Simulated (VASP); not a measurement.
All values below come from PBE GGA, VASP's PBE PAW potentials (set 64) (plane waves; VASP 6.6.1).

VASP ran on this input.

**POSCAR**
```
BN
1
    2.5130770000     0.0000000000     0.0000000000
   -1.2565380000     2.1763890000     0.0000000000
    0.0000000000     0.0000000000     4.1592200000
B N
2 2
Direct
  0.6666670000   0.3333330000   0.9997200000
  0.3333330000   0.6666670000   0.4997200000
  0.6666670000   0.3333330000   0.6252800000
  0.3333330000   0.6666670000   0.1252800000
```

### KPOINTS
```
Automatic mesh
0
Gamma
10 10 6
0 0 0
```

INCAR:
```
SYSTEM = BN
PREC = Accurate; ENCUT = 400; LREAL = .FALSE.
LASPH = .TRUE.
EDIFF = 1E-6; NELM = 100; ALGO = Normal
ISMEAR = -1; SIGMA = 0.05
GGA = PE
ISIF = 2
LWAVE = .FALSE.; LCHARG = .FALSE.
```

POTCAR, in this order: B N (PBE.64 set). Program: vasp_std.

The resulting files:

File OSZICAR:
```
       N       E                     dE             d eps       ncg     rms          rms(c)
DAV:   1     0.326468385468E+02    0.32647E+02   -0.74253E+03  1360   0.105E+03
DAV:   2    -0.350714127557E+02   -0.67718E+02   -0.63286E+02  1864   0.224E+02
DAV:   3    -0.367894686004E+02   -0.17181E+01   -0.17124E+01  1788   0.365E+01
DAV:   4    -0.367974840023E+02   -0.80154E-02   -0.80133E-02  1620   0.266E+00
DAV:   5    -0.367975645081E+02   -0.80506E-04   -0.80493E-04  1752   0.244E-01    0.980E+00
DAV:   6    -0.349515464249E+02    0.18460E+01   -0.46630E+00  1604   0.174E+01    0.489E+00
DAV:   7    -0.347813354586E+02    0.17021E+00   -0.25695E-01  1584   0.464E+00    0.288E+00
DAV:   8    -0.347497219954E+02    0.31613E-01   -0.74015E-02  1488   0.256E+00    0.226E-01
DAV:   9    -0.347489865327E+02    0.73546E-03   -0.19890E-03  1732   0.423E-01    0.130E-01
DAV:  10    -0.347492133262E+02   -0.22679E-03   -0.33482E-04  1564   0.184E-01    0.238E-02
DAV:  11    -0.347492205916E+02   -0.72654E-05   -0.55149E-05  1700   0.627E-02    0.145E-02
DAV:  12    -0.347492214073E+02   -0.81568E-06   -0.84952E-06  1652   0.273E-02
   1 F= -.34749221E+02 E0= -.34749221E+02  d E =-.165560E-10
```

OUTCAR:
```
------------------------ aborting loop because EDIFF is reached ----------------------------------------
  FORCE on cell =-STRESS in cart. coord.  units (eV):
  Direction    XX          YY          ZZ          XY          YZ          ZX
  --------------------------------------------------------------------------------------
  Total        1.9083940      1.9083948      1.8401669      0.0000004      0.0000000      0.0000000
  in kB      134.4077794    134.4078382    129.6025588      0.0000309      0.0000000      0.0000000
  external PRESSURE =     132.8060588 kB  Pullay stress =       0.0000000 kB
  volume of cell :       22.75
      direct lattice vectors                 reciprocal lattice vectors
     2.513077000  0.000000000  0.000000000     0.397918568  0.229738250  0.000000000
    -1.256538000  2.176389000  0.000000000     0.000000000  0.459476684  0.000000000
     0.000000000  0.000000000  4.159220000     0.000000000  0.000000000  0.240429696
  FREE ENERGIE OF THE ION-ELECTRON SYSTEM (eV)
  ---------------------------------------------------
  free  energy   TOTEN  =       -34.7492214073 eV

  energy  without entropy=      -34.7492214073  energy(sigma->0) =      -34.74922141
```
(Selected blocks of OUTCAR.)

At this cut-off the stress carries a Pulay error, which pulls relaxed volumes low.

This is wurtzite BN (P6_3mc), built from a computed database's entry with the cell scaled; how it stands against other phases isn't given here. The cell was not relaxed at this level and is compressed, hence the large positive pressure.
